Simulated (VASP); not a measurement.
These are PBE GGA, VASP's PBE PAW potentials (set 64) (plane waves; VASP) values and carry that method's errors.

Input for VASP

File KPOINTS:
```
k-points along high-symmetry lines
15
Line-mode
Reciprocal
  0.000000   0.000000   0.000000 ! GAMMA
  0.500000   0.000000   0.500000 ! X

  0.500000   0.000000   0.500000 ! X
  0.625000   0.250000   0.625000 ! U

  0.375000   0.375000   0.750000 ! K
  0.000000   0.000000   0.000000 ! GAMMA

  0.000000   0.000000   0.000000 ! GAMMA
  0.500000   0.500000   0.500000 ! L

  0.500000   0.500000   0.500000 ! L
  0.500000   0.250000   0.750000 ! W

  0.500000   0.250000   0.750000 ! W
  0.500000   0.000000   0.500000 ! X
```

### INCAR
```
# general
SYSTEM  = Ni
PREC    = Accurate
ENCUT   = 400   # plane-wave cut-off (eV)
LREAL   = F   # projection in real space or not
LASPH   = T   # aspherical one-centre terms
ICHARG  = 11

# electronic loop
EDIFF   = 1E-7   # SCF stop (eV)
NELM    = 100
ALGO    = Normal   # blocked Davidson
LMAXMIX = 4   # l cut-off of mixed one-centre charges

# smearing
ISMEAR  = 0
SIGMA   = 0.05   # width (eV)

# functional
GGA     = PE   # PBE

# spin
ISPIN   = 2   # spin-polarised
MAGMOM  = 0.6

# output
LWAVE   = F
LCHARG  = F
LORBIT  = 11   # lm-projected
```

POSCAR:
```
Ni
1
    0.0000000000     1.7563364750     1.7563364750
    1.7563364750    -0.0000000000     1.7563364750
    1.7563364750     1.7563364750     0.0000000000
Ni
1
Direct
  0.0000000000   0.0000000000   0.0000000000
```

POTCAR, in this order: Ni (PBE.64 set). Program: vasp_std. Read from the step before: CHGCAR.

Output

### OSZICAR
```
       N       E                     dE             d eps       ncg     rms          rms(c)
DAV:   1     0.196113672265E+02    0.19611E+02   -0.41426E+03  3272   0.119E+03
DAV:   2    -0.554751502570E+01   -0.25159E+02   -0.24049E+02  3281   0.154E+02
DAV:   3    -0.588027266106E+01   -0.33276E+00   -0.33243E+00  4014   0.227E+01
DAV:   4    -0.588280880091E+01   -0.25361E-02   -0.25358E-02  3791   0.163E+00
DAV:   5    -0.588287164492E+01   -0.62844E-04   -0.62843E-04  4107   0.204E-01
DAV:   6    -0.588287346389E+01   -0.18190E-05   -0.18198E-05  4133   0.288E-02
DAV:   7    -0.588287350008E+01   -0.36195E-07   -0.36361E-07  3749   0.315E-03
   1 F= -.58828735E+01 E0= -.58814051E+01  d E =-.293686E-02  mag=     0.6154
```

### OUTCAR
```



 magnetization (x)

# of ion       s       p       d       tot
------------------------------------------
    1       -0.004  -0.020   0.837   0.813
```
(Selected blocks of OUTCAR.)

OUTCAR:
```
 val. band max:        9.4893849010   @ k =   0.5089   0.0179   0.5089

 cond. band min:       9.4932657378   @ k =   0.5000   0.0000   0.5000



 spin component 1

 k-point     1 :       0.0000    0.0000    0.0000
  band No.  band energies     occupation
      1       0.3972      1.00000
      2       6.9954      1.00000
      3       6.9954      1.00000
      4       6.9954      1.00000
      5       8.1852      1.00000
      6       8.1852      1.00000
      7      33.1983      0.00000
      8      37.0896      0.00000
      9      37.0896      0.00000

 k-point     2 :       0.0357    0.0000    0.0357
  band No.  band energies     occupation
      1       0.4642      1.00000
      2       6.9712      1.00000
      3       7.0141      1.00000
      4       7.0141      1.00000
      5       8.1629      1.00000
      6       8.1939      1.00000
      7      33.0486      0.00000
      8      36.4614      0.00000
      9      36.5128      0.00000

 k-point     3 :       0.0714    0.0000    0.0714
  band No.  band energies     occupation
      1       0.6636      1.00000
      2       6.9003      1.00000
      3       7.0700      1.00000
      4       7.0700      1.00000
      5       8.0979      1.00000
      6       8.2196      1.00000
      7      32.6647      0.00000
      8      35.2332      0.00000
      9      35.2337      0.00000

 k-point     4 :       0.1071    0.0000    0.1071
  band No.  band energies     occupation
      1       0.9913      1.00000
      2       6.7871      1.00000
      3       7.1619      1.00000
      4       7.1619      1.00000
      5       7.9962      1.00000
      6       8.2609      1.00000
      7      32.1689      0.00000
      8      33.8790      0.00000
      9      33.8791      0.00000

 k-point     5 :       0.1429    0.0000    0.1429
  band No.  band energies     occupation
      1       1.4389      1.00000
      2       6.6384      1.00000
...
```

The density is held fixed in this step, so its total energy and stress have no physical meaning. The site moment of 0.813 μB is summed over the k-points of the band path alone, so it isn't nickel's moment either; the 0.6154 μB in OSZICAR belongs to the density that was read in. Ni is a metal: the printed band maximum and minimum are only levels next to the Fermi level on this path, not the edges of a gap.

The compound is Ni in the fcc structure. It was relaxed first.
